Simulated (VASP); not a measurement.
VASP runs on Sc3CuC (a trial cell in the cubic-perovskite structure, space group Pm-3m) share one base input (PBE GGA, plane waves, VASP's PBE PAW potentials (set 64)) and change the settings named in each case.

**INCAR**
```
SYSTEM = Sc3CuC
PREC = Accurate; ENCUT = 520; LREAL = .FALSE.
LASPH = .TRUE.
EDIFF = 1E-6; NELM = 100; ALGO = Normal
LMAXMIX = 4
ISMEAR = 0; SIGMA = 0.05
GGA = PE
ISIF = 2
LWAVE = .FALSE.; LCHARG = .FALSE.
```

### KPOINTS
```
Automatic mesh
0
Gamma
5 5 5
0 0 0
```

File POSCAR:
```
Sc3CuC
4.549860
  1.0000000000   0.0000000000   0.0000000000
  0.0000000000   1.0000000000   0.0000000000
  0.0000000000   0.0000000000   1.0000000000
Cu C Sc
1 1 3
Direct
  0.0000000000   0.0000000000   0.0000000000
  0.5000000000   0.5000000000   0.5000000000
  0.0000000000   0.5000000000   0.5000000000
  0.5000000000   0.5000000000   0.0000000000
  0.5000000000   0.0000000000   0.5000000000
```

POTCAR, in this order: Cu C Sc_sv (PBE.64 set). Program: vasp_std.

| change | E(σ→0) (eV/atom) | pressure (GPa) | −TS (eV) |
|---|---|---|---|
| base run | -6.6013 | -3.68 | -0.0111 |
| LDAU = .TRUE., LDAUJ = 0 0 0, LDAUL = 2 -1 -1, LDAUTYPE = 2, LDAUU = 1.0 0 0 | -6.5231 | -3.56 | -0.0099 |
| LDAU = .TRUE., LDAUJ = 0 0 0, LDAUL = 2 -1 -1, LDAUTYPE = 2, LDAUU = 2.0 0 0 | -6.4481 | -3.45 | -0.0093 |
| LDAU = .TRUE., LDAUJ = 0 0 0, LDAUL = 2 -1 -1, LDAUTYPE = 2, LDAUU = 3.0 0 0 | -6.3761 | -3.26 | -0.0094 |
| LDAU = .TRUE., LDAUJ = 0 0 0, LDAUL = 2 -1 -1, LDAUTYPE = 2, LDAUU = 4.0 0 0 | -6.3072 | -3.22 | -0.0098 |
| LDAU = .TRUE., LDAUJ = 0 0 0, LDAUL = 2 -1 -1, LDAUTYPE = 2, LDAUU = 5.0 0 0 | -6.2416 | -3.07 | -0.0101 |
| LDAU = .TRUE., LDAUJ = 0 0 0, LDAUL = 2 -1 -1, LDAUTYPE = 2, LDAUU = 6.0 0 0 | -6.1793 | -2.94 | -0.0099 |
| LDAU = .TRUE., LDAUJ = 0 0 0, LDAUL = 2 -1 -1, LDAUTYPE = 2, LDAUU = 8.0 0 0 | -6.0642 | ? | -0.0093 |
| LDAU = .TRUE., LDAUJ = 0 0 0, LDAUL = 2 -1 -1, LDAUTYPE = 2, LDAUU = 5.0 0 0, LMAXMIX = 2 | -6.2416 | -3.06 | -0.0101 |

All runs use the one 5×5×5 mesh, which is coarse for a metal, so small uneven steps in pressure and −TS along U need not be physical.

Question: Estimate the missing pressure from the trend with U.

Answer: 
- LDAU = .TRUE., LDAUJ = 0 0 0, LDAUL = 2 -1 -1, LDAUTYPE = 2, LDAUU = 8.0 0 0, pressure (GPa): -2.69

Energies of different potentials or functionals have different zeros.

Left out are runs that ran out of time, are held back, or changed the cell or the kind of run, fixed moments of cells without a moment, rows past the twelfth, gaps on odd meshes, pressures of charged cells and columns that move by less than the noise.

The structure was generated: Sc3CuC was put into the cubic-perovskite type (Pm-3m), which need not be its known phase. The cell was not relaxed at this level.
